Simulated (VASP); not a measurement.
A convergence study with VASP on Nb (bcc): one setting is varied, all else stays as given below, so the limit is that of these other settings.

```xyz
1
Lattice="-1.6500 1.6500 1.6500 1.6500 -1.6500 1.6500 1.6500 1.6500 -1.6500" Properties=species:S:1:pos:R:3 pbc="T T T"
Nb     0.0000     0.0000     0.0000
```

All values below come from LDA (Ceperley-Alder, Perdew-Zunger), VASP's LDA PAW potentials (set 64) (plane waves; VASP). The tightest run used: 550 eV cut-off, 21×21×21 Monkhorst-Pack mesh, first-order Methfessel-Paxton smearing of 0.10 eV, potentials Nb_sv.

| setting | E (eV/atom) | pressure (GPa) | irreducible k-points |
|---|---|---|---|
| 1×1×1 mesh | -9.9195 | 114.30 | 1 |
| 2×2×2 mesh | -8.8269 | 25.85 | 2 |
| 3×3×3 mesh | -11.3254 | -11.07 | 4 |
| 4×4×4 mesh | -11.3524 | -10.82 | 6 |
| 5×5×5 mesh | -11.1844 | -10.04 | 10 |
| 6×6×6 mesh | -11.2604 | -7.07 | 14 |
| 7×7×7 mesh | -11.2038 | -8.25 | 20 |
| 8×8×8 mesh | -11.2055 | -9.32 | 26 |
| 9×9×9 mesh | -11.2420 | -8.99 | 35 |
| 10×10×10 mesh | -11.2516 | -8.25 | 44 |

Question: These are the cheaper rows. Estimate the results at 21×21×21 mesh, and how far the last row shown lies from them.

Answer: 
```tsv
quantity	tightest run	last row shown is off by
E (eV/atom)	-11.2316	-0.0199
pressure (GPa)	-8.52	0.27
```

The compound is Nb in the bcc structure. The cell was not relaxed at this level.
